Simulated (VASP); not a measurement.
Data:

```
CELL_PARAMETERS angstrom
      1.79167    -3.10326     0.00000
      1.79167     3.10326     0.00000
      0.00000     0.00000     5.63897
ATOMIC_POSITIONS crystal
  Tl 0.33333 0.66667 0.25000
  Tl 0.66667 0.33333 0.75000
```

All values below come from PBE GGA, VASP's PBE PAW potentials (set 64) (plane waves; VASP 6.6.1). Run with 480 eV cut-off, 18×18×8 Γ-centred mesh, first-order Methfessel-Paxton smearing of 0.10 eV, potentials Tl_d.

Each row applies one change to this cell, which was relaxed at other settings and keeps the small stress of the first row; at a fixed cut-off the stress holds a Pulay part, so it need not integrate to ΔE exactly. Stress is in GPa, positive when the cell is compressed.

| change | ΔE (meV/atom) | σxx | σyy | σzz | largest shear component, with its sign (GPa) | largest force (eV/Å) |
|---|---|---|---|---|---|---|
| none | 0.0 | 0.08 | 0.08 | -0.09 | 0.00 | 0.000 |
| isotropic strain of +0.5 % | 0.4 | -0.30 | -0.30 | -0.51 | 0.00 | 0.000 |
| isotropic strain of -0.5 % | 0.8 | 0.49 | 0.49 | 0.35 | 0.00 | 0.000 |
| isotropic strain of +1.0 % | 1.9 | -0.64 | -0.64 | -0.88 | 0.00 | 0.000 |
| isotropic strain of -1.0 % | 2.9 | 0.93 | 0.93 | 0.84 | 0.00 | 0.000 |
| isotropic strain of +1.5 % | 4.4 | -0.96 | -0.96 | -1.23 | 0.00 | 0.000 |
| isotropic strain of -1.5 % | 6.3 | 1.42 | 1.42 | 1.37 | 0.00 | 0.000 |
| isotropic strain of +2.0 % | 7.9 | -1.25 | -1.25 | -1.54 | 0.00 | 0.000 |
| isotropic strain of -2.0 % | 11.1 | 1.94 | 1.94 | 1.95 | 0.00 | 0.000 |
| isotropic strain of +2.5 % | 12.3 | -1.52 | -1.52 | -1.82 | 0.00 | 0.000 |
| isotropic strain of -2.5 % | 17.5 | 2.51 | 2.51 | 2.57 | 0.00 | 0.000 |
| isotropic strain of +3.0 % | 17.6 | -1.76 | -1.76 | -2.08 | 0.00 | 0.000 |
| isotropic strain of -3.0 % | 25.6 | 3.12 | 3.12 | 3.25 | 0.00 | 0.000 |

Failed runs are left out, and for metals the shear rows, which the mesh's noise covers.

The compound is Tl in the hcp structure.
